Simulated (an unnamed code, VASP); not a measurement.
## Cd2TeO: VASP beside the unnamed code

Contents of INCAR:

```
SYSTEM = Cd2TeO
PREC = Accurate ; ENCUT = 520
EDIFF = 1E-6 ; ISMEAR = -1
SIGMA = 0.02 ; LREAL = .False.
LASPH = .True. ; NELM = 100
ALGO = Fast ; ISIF = 2
LWAVE = .False. ; LCHARG = .True.
GGA = PE ; LELF = .True.
LVHAR = .True. ; NBANDS = 26
```

KPOINTS

```
regular mesh
0
Gamma
  6 6 6
  0 0 0
```

File POSCAR:

```
Cd2TeO
1.0
    4.2051349867     -0.1238412254      0.0000000000
   -0.1238412254      4.2051349867      0.0000000000
    0.0000000000      0.0000000000      5.4007120652
O Cd Te
1 2 1
Direct
    0.0000000000      0.0000000000      0.0000000000
    0.0000000000      0.5000000000      0.8395694588
    0.5000000000      0.0000000000      0.1604305412
    0.5000000000      0.5000000000      0.5000000000
```

Input for the unnamed code:

```yaml
crystal:
  lattice:
    - [4.2051349867, -0.1238412254, 0.0]
    - [-0.1238412254, 4.2051349867, 0.0]
    - [0.0, 0.0, 5.4007120652]
  atoms:
    - { symbol: O, position: [0.0, 0.0, 0.0] }
    - { symbol: Cd, position: [0.0, 0.5, 0.8395694588] }
    - { symbol: Te, position: [0.5, 0.5, 0.5] }
    - { symbol: Cd, position: [0.5, 0.0, 0.1604305412] }
kpoints:
  mp_grid: { grid: [6, 6, 6] }
  band_path:
    path:
      - [0.0, 0.0, 0.0]
      - [0.0, 0.5, 0.0]
      - [0.5, 0.5, 0.0]
      - [0.0, 0.0, 0.5]
      - [0.0, 0.5, 0.5]
      - [0.5, 0.5, 0.5]
      - [0.0, 0.0, 0.1]
    npoints: 1
hamiltonian:
  xc: pbe
scf:
  occupations: { method: fermi_dirac, width: 0.02 }
  n_extra_bands: 5
output:
  forces: true
  stress: true
  eigenvalues: true
```

Change from the starting cell: shear_xy strain -5.9%.

Alike in both runs: task single point; functional PBE; k mesh 6 × 6 × 6; occupations fermi-dirac, width 0.02 eV; no spin polarisation.

|  | VASP | unnamed code |
| --- | --- | --- |
| version | VASP 6.6.1 | unnamed code |
| potentials or method | VASP PAW PBE potentials, release 64 (O, Cd, Te) | plane waves, PAW |
| plane-wave cutoff (eV) | 520 | 420 |
| valence electrons in the cell | 36 | 62 |

```tsv
	VASP	unnamed code	unnamed code less VASP
pressure (GPa)	2.4	2.0	-0.42
largest component of the traceless stress (GPa)	0.72	0.74	+0.022
rms of the force components (eV/Å)	0.051	0.037	-0.0139
```

The two sets of potentials don't hold the same shells in valence.

Spin-orbit coupling is left out, which matters for the levels of Te.
